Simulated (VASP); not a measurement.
**SiTe: single point with PBE**

The system is SiTe.

```
Si Te
1.0
    -0.05592    2.90694    2.87569
     2.81573   -0.03889    2.85866
     2.84676    2.92094   -0.06992
Si Te
1 1
Direct
  0.95154 0.98923 0.03574
  0.25908 0.27174 0.25733
```

The cell was built by a generator and needn't be a form met in nature.

```yaml
Program: VASP 6.6.1
Task: single point
Functional: PBE
Potentials_or_basis: VASP PAW PBE potentials, release 64 (Si, Te)
Cutoff: 520 eV
k_mesh: 5 × 5 × 5, shifted
Occupations: fermi-dirac, width 0.098 eV
Spin: collinear spin, zero start
Starting_moments: "[0.0, 0.0] μB"
```

```
Largest force                                         : 1.001 eV/Å
Band gap on the k mesh                                : none (metal or under the smearing width)
Net moment                                            : 0.00 μB per cell
Valence electrons inside the program's atomic spheres : Si 1.82; Te 3.71
```

Forces on the atoms (eV/Å):
```
Si  -0.213  0.233  0.950
Te   0.213 -0.233 -0.950
```

Levels at points of the mesh, in eV from the Fermi level:
Spin up:
```csv
k point,band 2,band 3,band 4,band 5,band 6,band 7,band 8,band 9,band 10,band 11
"(0.50, 0.50, 0.50)",-9.29,-5.65,-4.54,-3.30,-0.53,0.92,3.52,6.76,7.12,7.55
```
Spin down:
| k point | band 4 | band 5 | band 6 | band 7 | band 8 | band 9 |
| --- | --- | --- | --- | --- | --- | --- |
| (0.50, 0.50, 0.50) | -4.54 | -3.30 | -0.53 | 0.92 | 3.52 | 6.76 |

It took 33 s on 1 thread of Intel(R) Xeon(R) 6975P-C (Granite Rapids) (shared host), peak memory 0.23 GiB.

Caveat: the k mesh is coarse (spacing up to 0.38 Å⁻¹), so the values aren't converged; the cell carries a net charge on a neutralising background, which shifts energy and pressure; the cell is charged against a uniform background, so pressure and absolute levels hang on convention; forces of over 1 eV/Å show positions far from the minimum, so gaps and moduli don't describe the material at rest. Spin-orbit coupling is left out, which matters for the levels of Te.
